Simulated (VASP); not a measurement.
A convergence study with VASP on Re (hcp): a few settings are varied, all else stays as given below, so the limit is that of these other settings. The cell's lengths are 1 % over those of the tabulated start and one atom is moved, so it is off equilibrium.

```yaml
crystal:
  lattice:
    - [1.39380, -2.41413, 0.00000]
    - [1.39380, 2.41413, 0.00000]
    - [0.00000, 0.00000, 4.50460]
  atoms:
    - { symbol: Re, position: [0.33333, 0.66667, 0.25000] }
    - { symbol: Re, position: [0.68841, 0.35507, 0.75000] }
```

Level of theory: PBE GGA, VASP's PBE PAW potentials (set 64) (plane waves; VASP 6.6.1). The last row used: 550 eV cut-off, 13×13×7 Γ-centred mesh, first-order Methfessel-Paxton smearing of 0.10 eV, potentials Re.

| setting | E (eV/atom) | pressure (GPa) | largest force (eV/Å) | electronic steps |
|---|---|---|---|---|
| ALGO = Normal, EDIFF = 1E-2 | -12.4176 | -5.75 | 0.259 | 9 |
| ALGO = Normal, EDIFF = 1E-3 | -12.4180 | -5.43 | 0.257 | 9 |
| ALGO = Normal, EDIFF = 1E-4 | -12.4181 | -5.17 | 0.257 | 10 |
| ALGO = Normal, EDIFF = 1E-5 | -12.4181 | -5.47 | 0.258 | 11 |
| ALGO = Normal, EDIFF = 1E-6 | -12.4181 | -5.48 | 0.258 | 11 |
| ALGO = Normal, EDIFF = 1E-7 | -12.4181 | -5.49 | 0.258 | 13 |
| ALGO = Normal, EDIFF = 1E-8 | -12.4181 | -5.49 | 0.258 | 16 |
| ALGO = Normal, EDIFF = 1E-9 | -12.4181 | -5.49 | 0.258 | 15 |
| ALGO = Fast, EDIFF = 1E-2 | -12.4161 | -5.78 | 0.257 | 9 |
| ALGO = Fast, EDIFF = 1E-3 | -12.4177 | -4.39 | 0.257 | 11 |
| ALGO = Fast, EDIFF = 1E-4 | -12.4180 | -5.13 | 0.257 | 13 |
| ALGO = Fast, EDIFF = 1E-5 | -12.4181 | -5.39 | 0.258 | 14 |
| ALGO = Fast, EDIFF = 1E-6 | -12.4181 | -5.49 | 0.258 | 16 |
| ALGO = Fast, EDIFF = 1E-7 | -12.4181 | -5.48 | 0.258 | 18 |
| ALGO = Fast, EDIFF = 1E-8 | -12.4181 | -5.49 | 0.258 | 21 |
| ALGO = Fast, EDIFF = 1E-9 | -12.4181 | -5.49 | 0.258 | 28 |
| ALGO = All, EDIFF = 1E-2 | -12.4164 | -5.13 | 0.266 | 12 |
| ALGO = All, EDIFF = 1E-3 | -12.4176 | -5.24 | 0.258 | 15 |
| ALGO = All, EDIFF = 1E-4 | -12.4179 | -5.49 | 0.257 | 19 |
| ALGO = All, EDIFF = 1E-5 | -12.4181 | -5.48 | 0.258 | 26 |
| ALGO = All, EDIFF = 1E-6 | -12.4181 | -5.48 | 0.257 | 33 |
| ALGO = All, EDIFF = 1E-7 | -12.4181 | -5.49 | 0.258 | 46 |
| ALGO = All, EDIFF = 1E-8 | -12.4181 | -5.49 | 0.258 | 55 |
| ALGO = All, EDIFF = 1E-9 | -12.4181 | -5.49 | 0.258 | 66 |

Left out are rungs that failed or repeat a setting and relaxations that didn't move; long series are thinned to 24 rows.

The compound is Re in the hcp structure. The cell was not relaxed at this level, it is distorted from the ideal structure.
